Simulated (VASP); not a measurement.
```yaml
crystal:
  lattice:
    - [0.00000, 1.78038, 1.78038]
    - [1.78038, 0.00000, 1.78038]
    - [1.78038, 1.78038, 0.00000]
  atoms:
    - { symbol: C, position: [0.41415, 0.52516, 0.54039] }
    - { symbol: C, position: [0.83585, 0.72484, 0.70961] }
```

Level of theory: PBE GGA, VASP's PBE PAW potentials (set 64) (plane waves; VASP). Run with 400 eV cut-off, 16×16×16 Γ-centred mesh, Gaussian smearing of 0.010 eV, potentials C.

At this cut-off the stress carries a Pulay error, which pulls relaxed volumes low.

Question: Predict the energy per atom (σ→0), pressure, largest force.

Answer: 
```yaml
energy per atom (σ→0): -7.421 eV/atom
pressure: 76.04 GPa
largest_force: 21.555 eV/Å
```

The absolute energy has meaning only against runs of the same code, potentials and settings.

The structure comes from a computed database's C entry; how it stands against other phases isn't given here. The cell was not relaxed at this level, atoms are displaced from their ideal sites.
